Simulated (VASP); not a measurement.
Calculation: PBE GGA, VASP's PBE PAW potentials (set 64) (plane waves; VASP).

VASP ran on this input.

KPOINTS:
```
K-points
0
Gamma
 8 8 6
```

### INCAR
```
SYSTEM=PtTe2
PREC=Accurate; ENCUT=400; LREAL=.False.
LASPH=.True.; NBANDS=30
EDIFF=1E-6; NELM=100; ALGO=Normal
LMAXMIX=6
ISMEAR=1; SIGMA=0.1
GGA=PE
ISIF=2
LWAVE=.False.; LCHARG=.False.
```

File POSCAR:
```
PtTe2
1
    2.0150000000    -3.4900820000     0.0000000000
    2.0150000000     3.4900820000     0.0000000000
    0.0000000000     0.0000000000     5.2200000000
Te Pt
2 1
Direct
  0.3333330000   0.6666670000   0.2540000000
  0.6666670000   0.3333330000   0.7460000000
  0.0000000000   0.0000000000   0.0000000000
```

POTCAR, in this order: Te Pt (PBE.64 set). Program: vasp_std.

Unless said otherwise, spin-orbit coupling is left out, though it shifts the bands of the heavy elements here.

**Question.** What does the run give for the energy per atom (σ→0), pressure, band gap (on the k-mesh)?

**Answer.** 
```yaml
energy per atom (σ→0): -4.502 eV/atom
band gap (on the k-mesh): none (metal, semimetal or under 0.01 eV)
pressure: 5.53 GPa
```

### OSZICAR
```
...
DAV:   8    -0.135064058816E+02    0.30425E-01   -0.58520E-02  3586   0.141E+00    0.678E-01
DAV:   9    -0.135063385964E+02    0.67285E-04   -0.33262E-03  3484   0.272E-01    0.313E-01
DAV:  10    -0.135064307588E+02   -0.92162E-04   -0.29202E-04  3570   0.746E-02    0.713E-02
DAV:  11    -0.135064285777E+02    0.21810E-05   -0.56337E-05  3638   0.304E-02    0.263E-02
DAV:  12    -0.135064298519E+02   -0.12742E-05   -0.26117E-06  3534   0.784E-03    0.123E-02
DAV:  13    -0.135064314021E+02   -0.15502E-05   -0.14715E-06  3420   0.481E-03    0.528E-03
DAV:  14    -0.135064314519E+02   -0.49801E-07   -0.12023E-07  2224   0.144E-03
   1 F= -.13506431E+02 E0= -.13506353E+02  d E =-.236362E-03
```

The compound is PtTe2 in the 1T layered structure. The cell was not relaxed at this level. The run is one of a series of settings (NBANDS = 30 against the base run), some of them coarse on purpose.
